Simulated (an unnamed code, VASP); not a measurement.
## Zn2SeS: VASP beside the unnamed code

Wanted: the spread between two codes on one cell, functional and k mesh. Of the first pair: The structure shown is the start of the unnamed-code relaxation below; VASP solves that cell, so the two are compared at the walk's first step.

Program: the unnamed code. Level of theory: plane waves, with VASP 6.6.1 beside it; LDA. Results are calculated unless marked as measured.

## 1. Starting point

The cell holds 16 atoms: 8 Zn, 4 S and 4 Se. Its edges and angles: a = 3.868 Å, b = 3.868 Å, c = 22.433 Å, α = 90.0°, β = 90.0°, γ = 90.0°. It derives from ZnS and ZnSe. As first built, before any earlier steps moved the atoms or strained the cell (in the runner's words): kind superlattice; a ZnS; b ZnSe; planes_each 8; in_plane_lattice_ang 5.4699; series ['offset ZnS ZnSe', 5.4699, 'in-plane lattice (Å)']. The structure's axis is c.

## 2. The unnamed code: relaxation, LDA

The unnamed code runs on its default PAW (the set named soft_2) files.

The two programs are compared at the cell with which this relaxation starts, whose forces are those of its first step.

Input file input.yaml:

```yaml
crystal:
  lattice:
    - [3.8678033824, 0.0, 0.0]
    - [0.0, 3.8678033824, 0.0]
    - [0.0, 0.0, 22.43316]
  atoms:
    - { symbol: Zn, position: [0.0, 0.0, 0.0] }
    - { symbol: S, position: [0.5, 0.0, 0.0594155037] }
    - { symbol: Zn, position: [0.5, 0.5, 0.1188310073] }
    - { symbol: S, position: [0.0, 0.5, 0.178246511] }
    - { symbol: Zn, position: [0.0, 0.0, 0.2376620146] }
    - { symbol: S, position: [0.5, 0.0, 0.2970775183] }
    - { symbol: Zn, position: [0.5, 0.5, 0.3564930219] }
    - { symbol: S, position: [0.0, 0.5, 0.4159085256] }
    - { symbol: Zn, position: [0.0, 0.0, 0.4753240292] }
    - { symbol: Se, position: [0.5, 0.0, 0.5409085256] }
    - { symbol: Zn, position: [0.5, 0.5, 0.6064930219] }
    - { symbol: Se, position: [0.0, 0.5, 0.6720775183] }
    - { symbol: Zn, position: [0.0, 0.0, 0.7376620146] }
    - { symbol: Se, position: [0.5, 0.0, 0.803246511] }
    - { symbol: Zn, position: [0.5, 0.5, 0.8688310073] }
    - { symbol: Se, position: [0.0, 0.5, 0.9344155037] }
kpoints:
  mp_grid: { grid: [6, 6, 2] }
scf:
  occupations: { method: fermi_dirac, width: 0.02 }
  n_extra_bands: 16
hamiltonian:
  xc: lda
  pseudopotentials: { kind: paw }
output:
  forces: true
relax:
  f_tol: 0.03
  max_steps: 40
  cell: { fix: [a, b, angles] }
```

Command:

```sh
$ dft run input.yaml --threads 3 --pin off --max-ram 8192MiB --backend cpu --events-out ev --progress --plain --runs-dir out
```

Numbers of over 12 decimals in the logs are rounded to 6 here.

Output:

```text
scf.n_extra_bands = 16 over 92 filled bands (N_el = 184.0): the run solves 108 bands
Engine: dft, x86_64-unknown-linux-gnu
Pseudopotentials: kind: paw
Pseudopotential: Zn, paw, valence charge 12, recommended cutoff 420 eV (normal), Zn.paw
Pseudopotential: S, paw, valence charge 6, recommended cutoff 420 eV (normal), S.paw
Pseudopotential: Se, paw, valence charge 16, recommended cutoff 420 eV (normal), Se.paw
Functional definition: SPW92
  exchange = slater_x
  correlation = pw_c
Crystal: 16 atoms, lattice volume = 335.598 Å³
Basis set: ecut = 420 eV, 6635 PW (Γ)
Bands: 108, of which v1, the nominal top of the filled ones, is band 92 counted from 1 (91 counted from 0)
Symmetry: 8 space group operations
Space group: P-4m2 (ITA 115), of the structure as read, at distance tolerance 6.9e-5 Å
k-points: 20 of 72
Non-local potential: Zn, projectors of the file, l = 0: 2, l = 1: 2, l = 2: 3, l = 3: 1
Non-local potential: S, projectors of the file, l = 0: 2, l = 1: 2, l = 2: 2
Non-local potential: Se, projectors of the file, l = 0: 2, l = 1: 2, l = 2: 3, l = 3: 1
PAW form: soft (Blöchl's): semilocal exchange-correlation on the pseudo side does not see the compensation charge
PAW frozen core: Zn, regenerated for the run's functional, and the local potential with it (the file was generated under x = pbe(κ = 0.804, μ = 0.219515), c = pbe(β = 0.066725))
PAW frozen core: S, regenerated for the run's functional, and the local potential with it (the file was generated under x = pbe(κ = 0.804, μ = 0.219515), c = pbe(β = 0.066725))
PAW frozen core: Se, regenerated for the run's functional, and the local potential with it (the file was generated under x = pbe(κ = 0.804, μ = 0.219515), c = pbe(β = 0.066725))
PAW one-centre angular grid: Zn, 590 points (default); XC on 64 Gauss nodes
PAW one-centre angular grid: S, 110 points (default); XC on 64 Gauss nodes
PAW one-centre angular grid: Se, 590 points (default); XC on 64 Gauss nodes
Initial density: superposition of atomic densities (neutral atoms: chi_scale 0, normalization atom), corrected by the library's trained network
Initial wavefunctions: pseudopotential atomic-orbital guess
Functional: x = slater, c = lda
SCF iter   1: F=—  HF=-50992.875109 eV  |F-HF|=—  |Δ(HF+E_count)|=         —  Δρ=6.37e-3  dr2=1.18e-1  ethr=1.77e-3  ⟨swp⟩=6.0  Hψ=8556  notcnv=0  defer=15
preconditioner: auto → Resta (q_TF=auto, 2.468 Å⁻¹)  ε∞=6.4  [insulator: Δε(μ)=1.273 eV  Ē_g=10.430 eV  σ=0.020 eV  W_gap=1.00  n_scr=96 (ndim 8)  ℏωp=24.3 eV  f_vac=0.068  D(μ)=0.00/eV (n_scr^D=0)  ε∞_Penn≈6.4]
SCF iter   2: F=—  HF=-50992.844921 eV  |F-HF|=—  |Δ(HF+E_count)|=   3.02e-2  Δρ=2.87e-3  dr2=2.91e-2  ethr=6.42e-5  ⟨swp⟩=2.9  Hψ=3914  notcnv=0  defer=186
SCF iter   3: F=—  HF=-50992.839580 eV  |F-HF|=—  |Δ(HF+E_count)|=   5.34e-3  Δρ=1.98e-3  dr2=6.67e-3  ethr=1.58e-5  ⟨swp⟩=2.0  Hψ=3433  notcnv=0  defer=186
SCF iter   4: F=—  HF=-50992.836307 eV  |F-HF|=—  |Δ(HF+E_count)|=   3.27e-3  Δρ=4.30e-4  dr2=5.30e-4  ethr=3.63e-6  ⟨swp⟩=2.0  Hψ=3372  notcnv=0  defer=186
SCF iter   5: F=—  HF=-50992.836294 eV  |F-HF|=—  |Δ(HF+E_count)|=   1.29e-5  Δρ=9.21e-5  dr2=3.90e-5  ethr=2.88e-7  ⟨swp⟩=2.4  Hψ=3349  notcnv=0  defer=186
SCF iter   6: F=—  HF=-50992.836070 eV  |F-HF|=—  |Δ(HF+E_count)|=   2.24e-4  Δρ=3.60e-5  dr2=4.01e-6  ethr=2.12e-8  ⟨swp⟩=3.0  Hψ=4062  notcnv=0  defer=186
SCF iter   7: F=—  HF=-50992.836072 eV  |F-HF|=—  |Δ(HF+E_count)|=   2.11e-6  Δρ=3.88e-5  dr2=2.92e-6  ethr=2.18e-9  ⟨swp⟩=2.0  Hψ=3814  notcnv=0  defer=186
SCF iter   8: F=-50992.836070 eV  HF=-50992.836070 eV  |F-HF|=1.58e-8  |Δ(HF+E_count)|=   1.99e-6  Δρ=5.70e-6  dr2=7.53e-8  ethr=5.43e-11  ⟨swp⟩=3.9  Hψ=9568  notcnv=0
SCF 1 converged in 8 iterations: F = -50992.836070 eV  dr2 = 7.53e-8
  greatest PAW one-centre occupation: 1.000 electrons in one spin orbital (limit 2), on the Se atom at site 13 (counted from 0), in its partial waves of l = 2
relax step   1: F+E_penalty+E_count = -50992.83606971 eV  Δ(F+E_penalty+E_count) = +0.000e0 eV  max|allowed force component| = 4.693e-2 eV/Å  Δτ_max = 0.0000 Å  P = -3.266 GPa  Ω = 335.598 Å³  fix = [a, b, alpha, beta, gamma]  reactions: a -2.862, b -2.862 GPa  (8 SCF iters, dr2 threshold 1.00e-7 eV, accepted)
[...]
relax step   3: F+E_penalty+E_count = -50993.01786042 eV  Δ(F+E_penalty+E_count) = -1.655e-2 eV  max|allowed force component| = 1.097e-2 eV/Å  Δτ_max = 0.0330 Å  P = -0.327 GPa  Ω = 321.812 Å³  energy of the carried Pulay correction = +4.027e-3 eV  fix = [a, b, alpha, beta, gamma]  reactions: a -0.518, b -0.518 GPa  (6 SCF iters, dr2 threshold 1.60e-6 eV, accepted)
[...]
relax step   4: F+E_penalty+E_count = -50993.01788629 eV  Δ(F+E_penalty+E_count) = -2.588e-5 eV  max|allowed force component| = 1.270e-3 eV/Å  Δτ_max = 0.0033 Å  P = -0.369 GPa  Ω = 321.989 Å³  energy of the carried Pulay correction = +3.974e-3 eV  fix = [a, b, alpha, beta, gamma]  reactions: a -0.554, b -0.554 GPa  (6 SCF iters, dr2 threshold 7.50e-9 eV, accepted)
[...]
relax step   5: F+E_penalty+E_count = -50993.01415759 eV  Δ(F+E_penalty+E_count) = +3.729e-3 eV  max|allowed force component| = 1.147e-3 eV/Å  Δτ_max = 0.0000 Å  P = -0.370 GPa  Ω = 321.989 Å³  fix = [a, b, alpha, beta, gamma]  reactions: a -0.553, b -0.553 GPa  stress off target by 4.32e-3 GPa on what of the cell is left free  SCF on the basis re-selected at this cell (its energy is not comparable with the rows above)  (8 SCF iters)
basis re-selected at this cell: Δ(F+E_penalty+E_count) = +3.729e-3 eV, ΔP = -0.001 GPa vs the last step (what re-selecting the basis moved, of the pressure what is left beyond the Pulay correction that the steps carried, after the strain that the cell walked since its last selection, with what the two solves' SCF thresholds leave and, on support functions, any second-order correction that the steps lacked; it is no measure of the basis error at this ecutwfc). The dense FFT grid was sized anew with the basis: this SCF ran on 27×27×144 points, the steps before it on 27×27×150, so part of this shift can come from that change (see relax.cell in the input reference). [rest of the remark cut]
SCF converged after 8 iterations
Free energy (F): -50993.014158 eV
Harris-Foulkes:  -50993.014158 eV  (|F-HF|=7.28e-12)
Internal energy: -50993.014158 eV  (E = F + TS)
E sigma→0 (E₀):  -50993.014158 eV
Fermi energy:    7.638641 eV
--- Per-component energies (eV) ---
  E_band       = -1484.612779
  E_kinetic    = 1968.366635
  E_local      = -30427.377671  (includes V_loc(G=0)·N_el)
  E_nonlocal   = 2693.382357
  E_hartree    = 13904.305719
  E_xc         = -1888.857005
  E_vxc        = -1179.969648  (∫ρ·V_xc dr)
  E_paw        = -23630.803367  (= ΣΔE_a)
  E_vpaw       = -2347.621028  (= ΣTr[D̂ρ^β])
  E_aug_tail   = -0.005227  (compensation charges beyond the density's cutoff)
  E_ewald      = -13633.964969
  E_core_change = 21.939370  (= ΣΔE_core)
  E_smearing   = -0.000000  (= −TS)
  E_closure    = 0.000000  (closes the sum)
  Σ components = -50993.014158   (vs F -50993.014158, Δ=0.00e0)
--- Forces (eV/Å), atoms counted from 1 ---
  atom   1  Zn     0.00000000     0.00000000     0.00114703
  atom   2  S     -0.00000000    -0.00000000    -0.00087679
  atom   3  Zn     0.00000000     0.00000000     0.00063640
  atom   4  S     -0.00000000    -0.00000000    -0.00039168
  atom   5  Zn     0.00000000     0.00000000     0.00000000
  atom   6  S     -0.00000000    -0.00000000     0.00039168
  atom   7  Zn     0.00000000     0.00000000    -0.00063640
  atom   8  S     -0.00000000    -0.00000000     0.00087679
  atom   9  Zn     0.00000000     0.00000000    -0.00114703
  atom  10  Se    -0.00000000    -0.00000000     0.00056973
  atom  11  Zn     0.00000000     0.00000000    -0.00045087
  atom  12  Se    -0.00000000    -0.00000000     0.00058155
  atom  13  Zn     0.00000000     0.00000000     0.00000000
  atom  14  Se    -0.00000000    -0.00000000    -0.00058155
  atom  15  Zn     0.00000000     0.00000000     0.00045087
  atom  16  Se    -0.00000000    -0.00000000    -0.00056973
  max |Σ_I F_I| component: 5.07e-16 eV/Å
--- Stress (GPa, compression-positive) ---
       -0.552563       0.000000      -0.000000
        0.000000      -0.552563      -0.000000
       -0.000000      -0.000000      -0.004318
  P = ⅓ Tr σ = -0.3698 GPa (-3.698 kbar)
--- Relaxed structure (4 steps of the walk, 4 accepted, 1 SCFs on fresh bases) ---
  F+E_penalty+E_count = -50993.01415759 eV   max|allowed force component| = 1.147e-3 eV/Å   (the final SCF, on the basis selected at the relaxed cell)
  cell:  # Å, volume = 321.9893 Å³
    - [3.8678033824, 0.0, 0]
    - [0.0, 3.8678033824, 0.0]
    - [0, 0.0, 21.523490]
  atoms:
    - { symbol: Zn, position: [0, 0.0, 0.00155774] }
    - { symbol: S, position: [0.5, 0.0, 0.060598] }
    - { symbol: Zn, position: [0.5, 0.5, 0.119697] }
    - { symbol: S, position: [0, 0.5, 0.178673] }
    - { symbol: Zn, position: [0, 0.0, 0.237662] }
    - { symbol: S, position: [0.5, 0.0, 0.296651] }
    - { symbol: Zn, position: [0.5, 0.5, 0.355627] }
    - { symbol: S, position: [0, 0.5, 0.414726] }
    - { symbol: Zn, position: [0, 0.0, 0.473766] }
    - { symbol: Se, position: [0.5, 0.0, 0.539797] }
    - { symbol: Zn, position: [0.5, 0.5, 0.605664] }
    - { symbol: Se, position: [0, 0.5, 0.671667] }
    - { symbol: Zn, position: [0, 0.0, 0.737662] }
    - { symbol: Se, position: [0.5, 0.0, 0.803657] }
    - { symbol: Zn, position: [0.5, 0.5, 0.869660] }
    - { symbol: Se, position: [0, 0.5, 0.935528] }
```

The job ended after 86 s (3 threads of Intel Xeon at 2.80GHz (Skylake/Cascade Lake), shared host; peak memory 1.2 GiB).

In the SCF lines HF is the Harris–Foulkes energy and dr2 the Hartree energy of the density residual, in eV; the loop may stop once dr2 is under the threshold and the program's other checks hold. Hψ counts applications of the Hamiltonian.

(Continued in part 2 of 2.)

[Lines on the potential files, build, host, timing and source positions are cut from VASP's logs without a mark.]

[Logs are printed without paths, hosts, clocks, repeated set-up lines and the standing remarks that a program may print on its own settings, such as how far it seeks lower states.]

[Hosts, paths, dates, database ids (printed as entryN), source tags and the programs' standing remarks are cut or masked in the printed files.]

[VASP runs that did not converge can be left out without a line of their own.]
